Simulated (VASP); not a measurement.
Data:

```
CELL_PARAMETERS angstrom
      0.00000     2.16711     2.16711
      2.16711     0.00000     2.16711
      2.16711     2.16711     0.00000
ATOMIC_POSITIONS crystal
  Ti 0.00000 0.00000 0.00000
  C  0.50000 0.50000 0.50000
```

Method: PBE GGA, VASP's PBE PAW potentials (set 64) (plane waves; VASP). Numerical set-up: 600 eV cut-off, 14×14×14 Γ-centred mesh, first-order Methfessel-Paxton smearing of 0.10 eV, potentials Ti_sv C.

Each row applies one change to this cell, which was relaxed at other settings and keeps the small stress of the first row; at a fixed cut-off the stress holds a Pulay part, so it need not integrate to ΔE exactly. Stress is in GPa, positive when the cell is compressed.

```json
[
 {"change": "none", "ΔE (meV/atom)": "0.0", "σxx": "-0.12", "σyy": "-0.12", "σzz": "-0.12", "largest shear component, with its sign (GPa)": "0.00", "largest force (eV/Å)": "0.000"},
 {"change": "atom 1 (Ti) moved by 0.200 Å along x", "ΔE (meV/atom)": "92.2", "σxx": "13.12", "σyy": "0.53", "σzz": "0.53", "largest shear component, with its sign (GPa)": "0.00", "largest force (eV/Å)": "1.974"},
 {"change": "isotropic strain of +0.5 %", "ΔE (meV/atom)": "1.7", "σxx": "-3.74", "σyy": "-3.74", "σzz": "-3.74", "largest shear component, with its sign (GPa)": "0.00", "largest force (eV/Å)": "0.000"},
 {"change": "uniaxial strain of -1.0 % along y", "ΔE (meV/atom)": "1.7", "σxx": "1.12", "σyy": "5.21", "σzz": "1.12", "largest shear component, with its sign (GPa)": "0.00", "largest force (eV/Å)": "0.000"},
 {"change": "atom 2 (C) moved by -0.150 Å along y", "ΔE (meV/atom)": "50.6", "σxx": "0.39", "σyy": "6.87", "σzz": "0.39", "largest shear component, with its sign (GPa)": "0.00", "largest force (eV/Å)": "1.364"},
 {"change": "biaxial strain of -3.0 % in the xz plane", "ΔE (meV/atom)": "40.0", "σxx": "22.46", "σyy": "7.59", "σzz": "22.46", "largest shear component, with its sign (GPa)": "0.00", "largest force (eV/Å)": "0.000"},
 {"change": "isotropic strain of +3.0 %", "ΔE (meV/atom)": "58.2", "σxx": "-18.59", "σyy": "-18.59", "σzz": "-18.59", "largest shear component, with its sign (GPa)": "0.00", "largest force (eV/Å)": "0.000"}
]
```

Failed runs are left out, and for metals the shear rows, which the mesh's noise covers.

The compound is TiC in the rock salt structure.
